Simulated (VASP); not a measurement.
Given:

```
Be2C
1.0
    0.00000     2.11446     2.11446
    2.11446     0.00000     2.11446
    2.11446     2.11446     0.00000
Be C
2 1
Cartesian
  1.05723   1.05723   1.05723
  3.17170   3.17170   3.17170
  2.11446   4.22893   2.11446
```

Method: PBEsol GGA, VASP's PBE PAW potentials (set 64) (plane waves; VASP). Numerical set-up: 520 eV cut-off, 9×9×9 Γ-centred mesh, Gaussian smearing of 0.050 eV, potentials Be C.

Give the stress tensor in GPa (positive for a compressed cell).

```
13.89   0.00   0.00
 0.00  13.89   0.00
 0.00   0.00  13.89
```
The pressure is its mean diagonal, 13.89 GPa.

The compound is Be2C in the antifluorite structure. This cell is one point of a volume scan, at 0.94 of the reference volume.
